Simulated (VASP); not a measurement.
Method: PBEsol GGA, VASP's PBE PAW potentials (set 64) (plane waves; VASP).

VASP ran on this input.

### POSCAR
```
Cd
2.9554470
  0.4999999688  -0.8660254476   0.0000000000
  0.4999999688   0.8660254476   0.0000000000
  0.0000000000   0.0000000000   1.8506760719
Cd
2
Cart
  0.4999999688   0.2886757265   0.4626690180
  0.4999999688  -0.2886757265   1.3880070539
```

**INCAR**
```
# general
SYSTEM  = Cd
PREC    = Accurate
ENCUT   = 400   # plane-wave cut-off (eV)
LREAL   = .FALSE.   # projection in real space or not
LASPH   = .TRUE.
ICHARG  = 11   # fixed density

# electronic loop
EDIFF   = 1E-7   # SCF stop (eV)
NELM    = 100
ALGO    = Normal
LMAXMIX = 4

# smearing
ISMEAR  = 0   # Gaussian
SIGMA   = 0.05

# functional
GGA     = PS   # PBEsol

# output
LWAVE   = .FALSE.
LCHARG  = .FALSE.
LORBIT  = 11
```

KPOINTS:
```
k-points along high-symmetry lines
10
Line-mode
Reciprocal
  0.000000   0.000000   0.000000 ! GAMMA
 -0.000000   0.500000   0.000000 ! M

 -0.000000   0.500000   0.000000 ! M
 -0.333333   0.666667   0.000000 ! K

 -0.333333   0.666667   0.000000 ! K
  0.000000   0.000000   0.000000 ! GAMMA

  0.000000   0.000000   0.000000 ! GAMMA
  0.000000   0.000000   0.500000 ! A

  0.000000   0.000000   0.500000 ! A
 -0.000000   0.500000   0.500000 ! L

 -0.000000   0.500000   0.500000 ! L
 -0.333333   0.666667   0.500000 ! H

 -0.333333   0.666667   0.500000 ! H
  0.000000   0.000000   0.500000 ! A

 -0.000000   0.500000   0.500000 ! L
 -0.000000   0.500000   0.000000 ! M

 -0.333333   0.666667   0.500000 ! H
 -0.333333   0.666667   0.000000 ! K
```

POTCAR, in this order: Cd (PBE.64 set). Program: vasp_std. Read from the step before: CHGCAR.

Output of the run:

**OUTCAR**
```
 ion  position               nearest neighbor table
   1  0.333  0.667  0.250-   2 3.22   2 3.22   2 3.22   2 3.22   2 3.22   2 3.22
   2  0.667  0.333  0.750-   1 3.22   1 3.22   1 3.22   1 3.22   1 3.22   1 3.22
  LATTYP: Found a hexagonal cell.
 ALAT       =     2.9554470659
 C/A-ratio  =     1.8506760307
 Subroutine PRICEL returns:
 Original cell was already a primitive cell.
 Subroutine GETGRP returns: Found 24 space group operations
The static configuration has the point symmetry D_3d.
 The point group associated with its full space group is D_6h.
The dynamic configuration has the point symmetry D_3d.
 Subroutine INISYM returns: Found 24 space group operations
   k-points           NKPTS =     90   k-points in BZ     NKDIM =     90   number of bands    NBANDS=     16
   number of dos      NEDOS =    301   number of ions     NIONS =      2
   total plane-waves  NPLWV =  14400
   dimension x,y,z NGX =    20 NGY =   20 NGZ =   36
   dimension x,y,z NGXF=    40 NGYF=   40 NGZF=   72
   ions per type =               2
   PREC   = accura    normal or accurate (medium, high low for compatibility)
   ISTART =      0    job   : 0-new  1-cont  2-samecut
   ICHARG =     11    charge: 1-file 2-atom 10-const
   ISPIN  =      1    spin polarized calculation?
   LNONCOLLINEAR =      F non collinear calculations
   LSORBIT =      F    spin-orbit coupling
...
```

### OSZICAR
```
       N       E                     dE             d eps       ncg     rms          rms(c)
DAV:   1     0.142788853215E+03    0.14279E+03   -0.11890E+04  2904   0.125E+03
DAV:   2     0.130805459804E+01   -0.14148E+03   -0.13901E+03  3024   0.345E+02
DAV:   3    -0.141447242357E+01   -0.27225E+01   -0.27156E+01  3504   0.575E+01
DAV:   4    -0.141729013496E+01   -0.28177E-02   -0.28176E-02  3464   0.158E+00
DAV:   5    -0.141729877170E+01   -0.86367E-05   -0.86362E-05  3456   0.820E-02
DAV:   6    -0.141729881184E+01   -0.40131E-07   -0.40200E-07  3536   0.496E-03
   1 F= -.14172988E+01 E0= -.14152713E+01  d E =-.405501E-02
```

**OUTCAR**
```
 val. band max:        3.2316678042   @ k =  -0.0370   0.5185   0.5000

 cond. band min:       3.2382655996   @ k =  -0.2222   0.4444   0.0000



 k-point     1 :       0.0000    0.0000    0.0000
  band No.  band energies     occupation
      1      -6.8962      2.00000
      2      -6.5788      2.00000
      3      -6.1839      2.00000
      4      -6.1839      2.00000
      5      -6.1210      2.00000
      6      -6.1210      2.00000
      7      -6.0878      2.00000
      8      -5.6480      2.00000
      9      -5.6480      2.00000
     10      -5.3420      2.00000
     11      -5.3420      2.00000
     12      -0.1008      2.00000
     13       0.3063      2.00000
     14      14.4074      0.00000
     15      17.5688      0.00000
     16      18.0929      0.00000

 k-point     2 :       0.0000    0.0556    0.0000
  band No.  band energies     occupation
      1      -6.8615      2.00000
      2      -6.5382      2.00000
      3      -6.1996      2.00000
      4      -6.1537      2.00000
      5      -6.1355      2.00000
      6      -6.0918      2.00000
      7      -6.0252      2.00000
      8      -5.6727      2.00000
      9      -5.6595      2.00000
     10      -5.3905      2.00000
     11      -5.3408      2.00000
     12       0.0298      2.00000
     13       0.3490      2.00000
     14      14.5130      0.00000
     15      16.4812      0.00000
     16      17.3757      0.00000

 k-point     3 :       0.0000    0.1111    0.0000
  band No.  band energies     occupation
      1      -6.7719      2.00000
      2      -6.4585      2.00000
      3      -6.2351      2.00000
      4      -6.1614      2.00000
      5      -6.0652      2.00000
      6      -6.0070      2.00000
      7      -5.8115      2.00000
      8      -5.7516      2.00000
      9      -5.6916      2.00000
     10      -5.5108      2.00000
     11      -5.3382      2.00000
     12       0.4039      2.00000
     13       0.4823      2.00000
     14      14.3668      0.00000
...
```

The density is held fixed in this step, so its total energy and stress have no physical meaning.

Cd is a metal: the "val. band max" and "cond. band min" in the log are only the highest filled and lowest empty levels at the sampled k-points, and the small difference between them is no band gap.

The crystal is Cd in the hcp structure. It was relaxed first.
